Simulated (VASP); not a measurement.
Consider the following.

```
CELL_PARAMETERS angstrom
      1.77074    -3.06700     0.00000
      1.77074     3.06700     0.00000
      0.00000     0.00000    14.04516
ATOMIC_POSITIONS crystal
  Te 0.33333 0.66667 0.87900
  Te 0.66667 0.33333 0.37900
  Te 0.66667 0.33333 0.12100
  Te 0.33333 0.66667 0.62100
  Mo 0.33333 0.66667 0.25000
  Mo 0.66667 0.33333 0.75000
```

All values below come from PBE GGA, VASP's PBE PAW potentials (set 64) (plane waves; VASP 6.6.1). Run with 300 eV cut-off, 7×7×2 Γ-centred mesh, Fermi-Dirac smearing of 0.050 eV, potentials Te Mo_sv.

At this cut-off the stress carries a Pulay error, which pulls relaxed volumes low. Energy and stress use the plane-wave basis of the starting cell.

Q: The ions, cell shape and volume are relaxed. What does this cell relax into?

A: 
```
CELL_PARAMETERS angstrom
      1.77722    -3.07824     0.00000
      1.77722     3.07824     0.00000
      0.00000     0.00000    14.87454
ATOMIC_POSITIONS crystal
  Te 0.33333 0.66667 0.87171
  Te 0.66667 0.33333 0.37171
  Te 0.66667 0.33333 0.12829
  Te 0.33333 0.66667 0.62829
  Mo 0.33333 0.66667 0.25000
  Mo 0.66667 0.33333 0.75000
```
Space group P6_3/mmc (194), at a tolerance of 0.03 Å.

Q: How do energy and volume change from the first to the last step?

A: The energy (σ→0) changes by -7.1 meV/atom and the volume by +6.7 %, in 16 ionic steps.

```
step  E(σ→0) (eV)  max force (eV/Å)  pressure (GPa)  volume (Å³)
----  -----------  ----------------  --------------  -----------
1        -36.0182             0.037            1.02       152.55
2        -36.0184             0.343           -1.08       156.17
3        -36.0242             0.194           -0.06       154.36
4        -36.0302             0.151           -0.07       155.15
5        -36.0405             0.026           -0.05       157.52
6        -36.0415             0.032           -0.05       158.61
7        -36.0457             0.017           -0.10       159.13
8        -36.0546             0.024           -0.23       160.69
9        -36.0591             0.102           -0.40       163.75
10       -36.0595             0.079           -0.35       162.93
11       -36.0596             0.057            0.44       162.36
12       -36.0605             0.009            0.06       162.63
13       -36.0605             0.011            0.05       162.64
14       -36.0605             0.029           -0.05       162.71
15       -36.0605             0.012            0.04       162.64
16       -36.0606             0.006            0.03       162.75
```

The structure is layered 2H MoTe2, typed in by hand. This run relaxes it without a dispersion correction. PBE alone barely binds the layers to each other, so the relaxed c axis and volume come out too large. Symmetry was kept, so distortions that lower it aren't found. The run is one of a series of settings (EDIFFG = -0.01, IBRION = 2, ISIF = 3, NSW = 50 against the base run), some of them coarse on purpose.
